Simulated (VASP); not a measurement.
# HPtBr3 (Pm-3m) in VASP: notebook, part 2 of 2

VASP 6.6.1. Earlier steps stand in the parts before.

## (3) Relaxation of cell and atoms, PBE (species swapped into the NdCoO3 type (Pm-3m, No. 221))

INCAR

```
SYSTEM = HPtBr3
PREC = Accurate
ENCUT = 600
EDIFF = 1E-7
ISMEAR = 0
SIGMA = 0.1
LREAL = .False.
LASPH = .True.
NELM = 80
ALGO = Normal
ISIF = 3
LWAVE = .False.
LCHARG = .False.
GGA = PE
IBRION = 2
NSW = 100
EDIFFG = -0.01
```

KPOINTS

```
Automatic mesh
0
Gamma
  8 8 8
  0 0 0
```

POSCAR

```
HPtBr3
1.0
    4.6842495200      0.0000000000      0.0000000000
    0.0000000000      4.6842495200      0.0000000000
    0.0000000000      0.0000000000      4.6842495200
H Pt Br
1 1 3
Direct
    0.5000000000      0.5000000000      0.5000000000
    0.0000000000      0.0000000000      0.0000000000
    0.5000000000      0.5000000000      0.0000000000
    0.0000000000      0.5000000000      0.5000000000
    0.5000000000      0.0000000000      0.5000000000
```

Potentials or basis: VASP PAW PBE potentials, release 64 (H, Pt, Br).

Started as:

```bash
cat potpaw_PBE.64/H/POTCAR potpaw_PBE.64/Pt/POTCAR potpaw_PBE.64/Br/POTCAR > POTCAR
mpirun -np 1 vasp_std > vasp.out
```

OUTCAR:

```text
SYSTEM = HPtBr3
   PREC = Accurate
   ENCUT = 600
   EDIFF = 1E-7
   ISMEAR = 0
   LREAL = .False.
   LASPH = .True.
   NELM = 80
   ISIF = 3
   GGA = PE
   IBRION = 2
   NSW = 100
   EDIFFG = -0.01

 ion  position               nearest neighbor table
   1  0.500  0.500  0.500-
   2  0.000  0.000  0.000-
   3  0.500  0.500  0.000-
   4  0.000  0.500  0.500-
   5  0.500  0.000  0.500-

  LATTYP: Found a simple cubic cell.
 ALAT       =     4.6842495200

  Lattice vectors:

 A1 = (   4.6842495200,   0.0000000000,   0.0000000000)
 A2 = (   0.0000000000,   4.6842495200,   0.0000000000)
 A3 = (   0.0000000000,   0.0000000000,   4.6842495200)

Analysis of symmetry for initial positions (statically):
=====================================================================
 Subroutine PRICEL returns:
 Original cell was already a primitive cell.

 Routine SETGRP: Setting up the symmetry group for a
 simple cubic supercell.

 Subroutine GETGRP returns: Found 48 space group operations
 (whereof 48 operations were pure point group operations)
 out of a pool of 48 trial point group operations.

The static configuration has the point symmetry O_h .

Analysis of symmetry for dynamics (positions and initial velocities):
=====================================================================
 Subroutine PRICEL returns:
 Original cell was already a primitive cell.

 Routine SETGRP: Setting up the symmetry group for a
 simple cubic supercell.

 Subroutine GETGRP returns: Found 48 space group operations
 (whereof 48 operations were pure point group operations)
 out of a pool of 48 trial point group operations.

The dynamic configuration has the point symmetry O_h .

 Subroutine INISYM returns: Found 48 space group operations
 (whereof 48 operations are pure point group operations),
 and found     1 'primitive' translations

----------------------------------------------------------------------------------------

                                     Primitive cell

  volume of cell :     102.7827

  direct lattice vectors                    reciprocal lattice vectors
     4.684249520  0.000000000  0.000000000     0.213481369  0.000000000  0.000000000
     0.000000000  4.684249520  0.000000000     0.000000000  0.213481369  0.000000000
     0.000000000  0.000000000  4.684249520     0.000000000  0.000000000  0.213481369

  length of vectors
     4.684249520  4.684249520  4.684249520     0.213481369  0.213481369  0.213481369

  position of ions in fractional coordinates (direct lattice)
     0.500000000  0.500000000  0.500000000
     0.000000000  0.000000000  0.000000000
     0.500000000  0.500000000  0.000000000
     0.000000000  0.500000000  0.500000000
     0.500000000  0.000000000  0.500000000

  ion indices of the primitive-cell ions
   primitive index   ion index
                 1           1
                 2           2
                 3           3
                 4           4
                 5           5

----------------------------------------------------------------------------------------

 KPOINTS: Automatic mesh

Automatic generation of k-mesh.
 Grid dimensions read from file:
 generate k-points for:    8    8    8

 Generating k-lattice:

  Cartesian coordinates                     Fractional coordinates (reciprocal lattice)
     0.026685171  0.000000000  0.000000000     0.125000000  0.000000000  0.000000000
     0.000000000  0.026685171  0.000000000     0.000000000  0.125000000  0.000000000
     0.000000000  0.000000000  0.026685171     0.000000000  0.000000000  0.125000000

  Length of vectors
     0.026685171  0.026685171  0.026685171

  Shift w.r.t. Gamma in fractional coordinates (k-lattice)
     0.000000000  0.000000000  0.000000000

 Subroutine IBZKPT returns following result:
 ===========================================

 Found     35 irreducible k-points:

 Following reciprocal coordinates:
            Coordinates               Weight
  0.000000  0.000000  0.000000      1.000000
  0.125000  0.000000  0.000000      6.000000
  0.250000  0.000000  0.000000      6.000000
  0.375000  0.000000  0.000000      6.000000
  0.500000  0.000000  0.000000      3.000000
  0.125000  0.125000  0.000000     12.000000
[... 16 lines left out ...]
  0.375000  0.375000  0.125000     24.000000
  0.500000  0.375000  0.125000     24.000000
 [... further k-points ...]
   k-points           NKPTS =     35   k-points in BZ     NKDIM =     35   number of bands    NBANDS=     20
   number of dos      NEDOS =    301   number of ions     NIONS =      5
   total plane-waves  NPLWV =  64000
   dimension x,y,z NGX =    40 NGY =   40 NGZ =   40
   dimension x,y,z NGXF=    80 NGYF=   80 NGZF=   80
   ions per type =               1   1   3
   NGX,Y,Z   is equivalent  to a cutoff of  14.20, 14.20, 14.20 a.u.
   NGXF,Y,Z  is equivalent  to a cutoff of  28.39, 28.39, 28.39 a.u.
 SYSTEM =  HPtBr3
   PREC   = accura    normal or accurate (medium, high low for compatibility)
   ISTART =      0    job   : 0-new  1-cont  2-samecut
   ICHARG =      2    charge: 1-file 2-atom 10-const
   ISPIN  =      1    spin polarized calculation?
   LNONCOLLINEAR =      F non collinear calculations
   LSORBIT =      F    spin-orbit coupling
   LASPH  =      T    aspherical Exc in radial PAW
   ENCUT  =  600.0 eV  44.10 Ry    6.64 a.u.   9.36  9.36  9.36*2*pi/ulx,y,z
   NELM   =     80;   NELMIN=  2; NELMDL= -5     # of ELM steps
   EDIFF  = 0.1E-06   stopping-criterion for ELM
   LREAL  =      F    real-space projection
   EDIFFG = -.1E-01   stopping-criterion for IOM
   NSW    =    100    number of steps for IOM
   IBRION =      2    ionic relax: 0-MD 1-quasi-New 2-CG
   NFREE  =      1    steps in history (QN), initial steepest desc. (CG)
   ISIF   =      3    stress and relaxation
   ISYM   =      2    0-nonsym 1-usesym 2-fastsym
   POTIM  = 0.5000    time-step for ionic-motion
   TEBEG  =    0.0;   TEEND  =   0.0 temperature during run
   PSTRESS=    0.0 pullay stress
   NELECT =      32.0000    total number of electrons
   NUPDOWN=      -1.0000    fix difference up-down
   EMIN   =  10.00;   EMAX   =-10.00  energy-range for DOS
   EFERMI =   0.00;   METHOD = LEGACY
   ISMEAR =     0;   SIGMA  =   0.10  broadening in eV -4-tet -1-fermi 0-gaus
   EFERMI_NEDOS =   21; number of points for ismear=-14 and -15
   IALGO  =     38    algorithm
   IMIX   =      4    mixing-type and parameters
     AMIX     =   0.40;   BMIX     =  1.00
     AMIX_MAG =   1.60;   BMIX_MAG =  1.00
  volume/ion in A,a.u.               =      20.56       138.72
  Fermi-wavevector in a.u.,A,eV,Ry     =   1.109562  2.096768 16.750503  1.231127
  Thomas-Fermi vector in A             =   2.246103
   LORBIT       =      0    0 simple, 1 ext, 2 COOP (PROOUT), +10 PAW based schemes
   GGA     = PE    functional components
   LHFCALC =     F    Hartree Fock is set to
   AEXX    =    0.0000 exact exchange contribution
   IVDW    =     0    specifies the selected vdW correction
   LEPSILON=     F    determine dielectric tensor
   LRPA    =     F    only Hartree local field effects (RPA)
 conjugate gradient relaxation of ions
 non-spin polarized calculation
 Gauss-broadening in eV      SIGMA  =   0.10
  energy-cutoff  :      600.00
  volume of cell :      102.78
 maximum number of plane-waves:      3468
 NGX is ok and might be reduce to    40
   NGX = 19   NGY = 19   NGZ = 19

--------------------------------------- Ionic step        1  -------------------------------------------

 number of electron      31.9999996 magnetization

 Free energy of the ion-electron system (eV)
  ---------------------------------------------------
  ext. energy  EPLUGINS =         0.00000000
  ---------------------------------------------------
  free energy    TOTEN  =        -9.02282913 eV

  energy without entropy =       -8.97156818  energy(sigma->0) =       -8.99719865

 E-fermi :   2.8756     XC(G=0):  -9.8696

 val. band max:        2.8680443907   @ k =   0.5000   0.5000   0.0000
 cond. band min:       2.8775659371   @ k =   0.3750   0.1250   0.0000
 fundamental gap:      0.0095215464
 Fermi energy:         2.8755826723

 k-point     1 :       0.0000    0.0000    0.0000
  band No.  band energies     occupation
      1     -12.6444      2.00000
      2     -10.8723      2.00000
      3     -10.8723      2.00000
      4      -1.3139      2.00000
      5      -1.3139      2.00000
      6      -1.3139      2.00000
[... 12 lines left out ...]
     19       2.9207      0.52388
[... 605 lines left out ...]
  energy  without entropy=       -9.0146513732  energy(sigma->0) =       -9.03924170

--------------------------------------- Ionic step        3  -------------------------------------------

 number of electron      32.0000005 magnetization

 Free energy of the ion-electron system (eV)
  ---------------------------------------------------
  ext. energy  EPLUGINS =         0.00000000
  ---------------------------------------------------
  free energy    TOTEN  =        -9.06874993 eV

  energy without entropy =       -9.02066052  energy(sigma->0) =       -9.04470522

 E-fermi :   3.5640     XC(G=0): -10.1710

 val. band max:        3.5579129079   @ k =   0.5000   0.3750   0.3750
 cond. band min:       3.5673037026   @ k =   0.3750   0.1250   0.0000
 fundamental gap:      0.0093907948
 Fermi energy:         3.5639924412

 k-point     1 :       0.0000    0.0000    0.0000
  band No.  band energies     occupation
      1     -12.3754      2.00000
      2     -10.3191      2.00000
      3     -10.3191      2.00000
      4      -1.0218      2.00000
      5      -1.0218      2.00000
      6      -1.0218      2.00000
[... 12 lines left out ...]
     19       3.6882      0.07898
[... 562 lines left out ...]
  FREE ENERGIE OF THE ION-ELECTRON SYSTEM (eV)
  ---------------------------------------------------
  free  energy   TOTEN  =        -9.0687499326 eV

  energy  without entropy=       -9.0206605159  energy(sigma->0) =       -9.04470522

 reached required accuracy - stopping structural energy minimisation
```

CONTCAR:

```text
HPtBr3
   1.00000000000000
     4.5897808175847956    0.0000000000000000    0.0000000000000000
    -0.0000000000000000    4.5897808175847956    0.0000000000000000
     0.0000000000000000   -0.0000000000000000    4.5897808175847956
  H               Pt              Br
     1     1     3
Direct
     0.5000000000000000    0.5000000000000000    0.5000000000000000
     0.0000000000000000    0.0000000000000000    0.0000000000000000
     0.5000000000000000    0.5000000000000000    0.0000000000000000
     0.0000000000000000    0.5000000000000000    0.5000000000000000
     0.5000000000000000    0.0000000000000000    0.5000000000000000

  0.00000000E+00  0.00000000E+00  0.00000000E+00
  0.00000000E+00  0.00000000E+00  0.00000000E+00
  0.00000000E+00  0.00000000E+00  0.00000000E+00
  0.00000000E+00  0.00000000E+00  0.00000000E+00
  0.00000000E+00  0.00000000E+00  0.00000000E+00
```

It took 2 min on 1 thread of AMD EPYC 9R45 (Zen 5), shared host; peak memory 0.29 GiB.

What came out:

```
Free energy                            : -9.0687 eV
Relaxed volume                         : 19.34 Å³/atom
Relaxed cell                           : a = 4.590 Å, b = 4.590 Å, c = 4.590 Å, α = 90.00°, β = 90.00°, γ = 90.00°
Space group after relaxing (to 0.05 Å) : Pm-3m (No. 221)
Energy gained by relaxing              : 9.2 meV/atom
Ionic steps                            : 3
Pressure after relaxing                : 0.0 GPa
Band gap on the k mesh                 : none (metal or under the smearing width)
```

The path:
```
step  energy change (eV)  largest force (eV/Å)  pressure (GPa)  volume (Å³)
   1              0.0000                0.0000           -2.25       102.78
   2             -0.0410                0.0000           -0.79        98.55
   3             -0.0459                0.0000           -0.03        96.69
```

Final structure:
```cif
data_structure
_symmetry_space_group_name_H-M 'P 1'
_symmetry_Int_Tables_number 1
_cell_length_a 4.5898
_cell_length_b 4.5898
_cell_length_c 4.5898
_cell_angle_alpha 90.000
_cell_angle_beta 90.000
_cell_angle_gamma 90.000
_cell_volume 96.69
loop_
_atom_site_label
_atom_site_type_symbol
_atom_site_fract_x
_atom_site_fract_y
_atom_site_fract_z
_atom_site_occupancy
H1 H 0.50000 0.50000 0.50000 1
Pt1 Pt 0.00000 0.00000 0.00000 1
Br1 Br 0.50000 0.50000 0.00000 1
Br2 Br 0.00000 0.50000 0.50000 1
Br3 Br 0.50000 0.00000 0.50000 1
```

Levels at points of the mesh, in eV from the Fermi level:
```
           k point  band 13  band 14  band 15  band 16  band 17  band 18  band 19  band 20
(0.00, 0.00, 0.00)    -1.32    -1.32    -1.32    -0.38    -0.38    -0.38     0.12     8.02
(0.50, 0.00, 0.00)    -1.29    -1.13     0.04     0.22     0.22     1.77     2.60     4.83
(0.50, 0.50, 0.00)    -1.09    -0.23    -0.01    -0.01     0.43     2.26     3.17     5.38
(0.50, 0.50, 0.50)    -0.63    -0.17    -0.17    -0.06    -0.06    -0.06     3.90     8.33
```

The run has no spin-orbit coupling, so splittings on Pt are missing.

## (4) Single point, PBE (species swapped into the NdCoO3 type (Pm-3m, No. 221))

INCAR

```
  PREC = Accurate
  ENCUT = 520
  EDIFF = 1E-6
  ISMEAR = 0
  SIGMA = 0.1
  LREAL = F
  LASPH = T
  NELM = 80
  ALGO = Normal
  ISIF = 2
  LWAVE = F
  LCHARG = F
  GGA = PE
  NBANDS = 24
```

KPOINTS

```
regular mesh
0
Gamma
  4 4 4
```

POSCAR is that of step 3.

Started as:

```bash
cat potpaw_PBE.64/H/POTCAR potpaw_PBE.64/Pt/POTCAR potpaw_PBE.64/Br/POTCAR > POTCAR
mpirun -np 1 vasp_std > vasp.out
```

Run time: 15 s. Hardware: 1 thread of AMD EPYC 9R45 (Zen 5), shared host; peak memory 0.18 GiB.

Results (log left out):

```yaml
Free_energy: -9.0103 eV
Pressure: -2.4 GPa
Band_gap_on_the_k_mesh: none (metal or under the smearing width)
```

Levels at points of the mesh, in eV from the Fermi level:
| k point | band 14 | band 15 | band 16 | band 17 | band 18 | band 19 |
| --- | --- | --- | --- | --- | --- | --- |
| (0.00, 0.00, 0.00) | -1.17 | -1.17 | -0.31 | -0.31 | -0.31 | 0.08 |
| (0.50, 0.00, 0.00) | -1.00 | 0.04 | 0.20 | 0.20 | 1.80 | 2.47 |
| (0.50, 0.50, 0.00) | -0.17 | -0.01 | -0.01 | 0.39 | 2.15 | 3.09 |
| (0.50, 0.50, 0.50) | -0.13 | -0.13 | -0.04 | -0.04 | -0.04 | 3.79 |

Spin-orbit coupling is left out, which matters for the levels of Pt.

## (5) The runs side by side

```csv
task,cell,k mesh,cutoff (eV),gap on the mesh (eV),pressure (GPa)
single point,"species swapped into the NdCoO3 type (Pm-3m, No. 221)",8 × 8 × 8,520,none,-0.1
relaxation of cell and atoms,"relaxed from: species swapped into the NdCoO3 type (Pm-3m, No. 221)",8 × 8 × 8,600,none,0.0
single point,"species swapped into the NdCoO3 type (Pm-3m, No. 221)",4 × 4 × 4,520,none,-2.4
```

Alike in all rows: level PBE; potentials or basis VASP PAW PBE potentials, release 64 (H, Pt, Br); no spin polarisation; smearing gaussian 0.1 eV.

Absolute energies hang on the potentials; compare differences alone.
